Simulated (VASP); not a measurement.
These are PBEsol GGA, VASP's PBE PAW potentials (set 64) (plane waves; VASP 6.6.1) values and carry that method's errors.

A VASP calculation is set up with these files.

**INCAR**
```
! general
SYSTEM  = ZrB2
PREC    = Accurate
ENCUT   = 520   ! plane-wave cut-off (eV)
LREAL   = F   ! projection in real space or not
LASPH   = T   ! aspherical one-centre terms

! electronic loop
EDIFF   = 1E-7   ! SCF stop (eV)
NELM    = 100
ALGO    = Normal
LMAXMIX = 4   ! l cut-off of mixed one-centre charges

! smearing
ISMEAR  = 1
SIGMA   = 0.1   ! width (eV)

! functional
GGA     = PS

! ions
IBRION  = 2
NSW     = 30
ISIF    = 4   ! ions and shape, fixed volume
EDIFFG  = -0.01

! output
LWAVE   = F
LCHARG  = F
```

KPOINTS:
```
Regular mesh
0
Gamma
 11 11 9
0 0 0
```

**POSCAR**
```
ZrB2
1
    1.5773694155    -2.7320844331     0.0000000000
    1.5773694155     2.7320844331     0.0000000000
    0.0000000000     0.0000000000     3.5119726413
Zr B
1 2
Direct
  0.0000000000   0.0000000000   0.0000000000
  0.3333330000   0.6666670000   0.5000000000
  0.6666670000   0.3333330000   0.5000000000
```

POTCAR, in this order: Zr_sv B (PBE.64 set). Program: vasp_std.

The run wrote:

### OSZICAR
```
       N       E                     dE             d eps       ncg     rms          rms(c)
DAV:   1     0.110388902629E+03    0.11039E+03   -0.98680E+03  2080   0.138E+03
DAV:   2    -0.234804883368E+02   -0.13387E+03   -0.12946E+03  2445   0.340E+02
DAV:   3    -0.288583218253E+02   -0.53778E+01   -0.53417E+01  3327   0.600E+01
DAV:   4    -0.289757466207E+02   -0.11742E+00   -0.11739E+00  2666   0.849E+00
DAV:   5    -0.289785936921E+02   -0.28471E-02   -0.28470E-02  3220   0.103E+00    0.231E+01
DAV:   6    -0.264540916996E+02    0.25245E+01   -0.71659E+00  2515   0.195E+01    0.963E+00
DAV:   7    -0.264104405490E+02    0.43651E-01   -0.91487E-01  3199   0.629E+00    0.326E+00
DAV:   8    -0.264087878339E+02    0.16527E-02   -0.10902E-01  2493   0.307E+00    0.838E-01
DAV:   9    -0.264055479780E+02    0.32399E-02   -0.18634E-02  2582   0.115E+00    0.142E-01
DAV:  10    -0.264054905127E+02    0.57465E-04   -0.92765E-04  2672   0.287E-01    0.428E-02
DAV:  11    -0.264054997013E+02   -0.91885E-05   -0.29306E-05  2816   0.616E-02    0.136E-02
DAV:  12    -0.264054990793E+02    0.62194E-06   -0.18622E-06  2660   0.149E-02    0.362E-03
DAV:  13    -0.264054990407E+02    0.38583E-07   -0.48796E-07  2601   0.612E-03
   1 F= -.26405499E+02 E0= -.26405514E+02  d E =-.264055E+02
       N       E                     dE             d eps       ncg     rms          rms(c)
DAV:   1    -0.264056265453E+02   -0.12747E-03   -0.65940E-03  2230   0.817E-01    0.578E-02
DAV:   2    -0.264055618216E+02    0.64724E-04   -0.14827E-04  2375   0.105E-01    0.318E-02
DAV:   3    -0.264055360590E+02    0.25763E-04   -0.69410E-05  2400   0.747E-02    0.660E-03
DAV:   4    -0.264055360066E+02    0.52468E-07   -0.14543E-06  2356   0.109E-02    0.286E-03
DAV:   5    -0.264055360221E+02   -0.15511E-07   -0.52687E-08  1765   0.233E-03
   2 F= -.26405536E+02 E0= -.26405547E+02  d E =-.369813E-04
```

### OUTCAR
```
------------------------ aborting loop because EDIFF is reached ----------------------------------------
  FORCE on cell =-STRESS in cart. coord.  units (eV):
  Direction    XX          YY          ZZ          XY          YZ          ZX
  --------------------------------------------------------------------------------------
  Total       -0.0107409     -0.0107409     -0.0016170      0.0000000      0.0000000      0.0000000
  in kB       -0.5685169     -0.5685171     -0.0855866      0.0000000      0.0000000      0.0000000
  external PRESSURE =      -0.4075402 kB  Pullay stress =       0.0000000 kB
  volume of cell :       30.27
      direct lattice vectors                 reciprocal lattice vectors
     1.578111324 -2.733369458 -0.000000000     0.316834429 -0.182924412 -0.000000000
     1.578111324  2.733369458  0.000000000     0.316834429  0.182924412 -0.000000000
     0.000000000  0.000000000  3.508671287     0.000000000 -0.000000000  0.285008175
 POSITION                                       TOTAL-FORCE (eV/Angst)
 -----------------------------------------------------------------------------------
      1.57811     -2.73337      3.50867         0.000000      0.000000      0.000000
      1.57811      0.91112      1.75434        -0.000000      0.000000     -0.000000
      1.57811     -0.91112      1.75434         0.000000     -0.000000      0.000000
 -----------------------------------------------------------------------------------
    total drift:                                0.000000     -0.000000     -0.000000
  FREE ENERGIE OF THE ION-ELECTRON SYSTEM (eV)
  ---------------------------------------------------
  free  energy   TOTEN  =       -26.4055360221 eV

  energy  without entropy=      -26.4055698481  energy(sigma->0) =      -26.40554730

 reached required accuracy - stopping structural energy minimisation
```
(Selected blocks of OUTCAR.)

### CONTCAR
```
ZrB2
   1.00000000000000
     1.5781113244748479   -2.7333694577308201   -0.0000000000000000
     1.5781113244748479    2.7333694577308201    0.0000000000000000
     0.0000000000000000    0.0000000000000000    3.5086712874721986
  Zr              B
     1     2
Direct
     1.0000000000000000    0.0000000000000000    1.0000000000000000
     0.3333330000000032    0.6666669999999968    0.5000000000000000
     0.6666669999999968    0.3333330000000032    0.5000000000000000
```

### OUTCAR
```
 val. band max:       10.4059520792   @ k =   0.0000   0.0000   0.2222

 cond. band min:      10.5576107169   @ k =   0.2727   0.1818   0.0000


 Fermi energy:        10.5314779104

 k-point     1 :       0.0000    0.0000    0.0000
  band No.  band energies     occupation
      1     -37.8524      2.00000
      2     -16.0871      2.00000
      3     -15.5032      2.00000
      4     -15.5032      2.00000
      5      -2.1648      2.00000
      6       7.9307      2.00000
      7       7.9307      2.00000
      8       7.9505      2.00000
      9       8.3089      2.00000
     10      14.0626      0.00000
     11      14.0626      0.00000
     12      14.8979      0.00000
     13      14.8979      0.00000

 k-point     2 :       0.0909   -0.0000    0.0000
  band No.  band energies     occupation
      1     -37.8427      2.00000
      2     -16.0725      2.00000
      3     -15.5885      2.00000
      4     -15.5216      2.00000
      5      -1.9965      2.00000
      6       7.4561      2.00000
      7       7.9389      2.00000
      8       8.1098      2.00000
      9       8.1167      2.00000
     10      13.9465      0.00000
     11      13.9567      0.00000
     12      14.3050      0.00000
     13      14.3310      0.00000

 k-point     3 :       0.1818   -0.0000    0.0000
  band No.  band energies     occupation
      1     -37.8163      2.00000
      2     -16.0333      2.00000
      3     -15.8112      2.00000
      4     -15.5706      2.00000
      5      -1.5156      2.00000
      6       6.3664      2.00000
      7       7.6803      2.00000
      8       7.9180      2.00000
      9       8.4397      2.00000
     10      12.9615      0.00000
     11      13.6902      0.00000
     12      13.9829      0.00000
     13      14.6425      0.00000

 k-point     4 :       0.2727    0.0000    0.0000
  band No.  band energies     occupation
      1     -37.7815      2.00000
      2     -16.0909      2.00000
      3     -15.9815      2.00000
...
```

The compound is ZrB2 in the AlB2 type structure. This run relaxes its shape at fixed volume. ZrB2 is a metal: the apparent gap between the band edges in the log arises because the k-mesh misses the points where the bands cross. Symmetry was kept, so distortions that lower it aren't found.
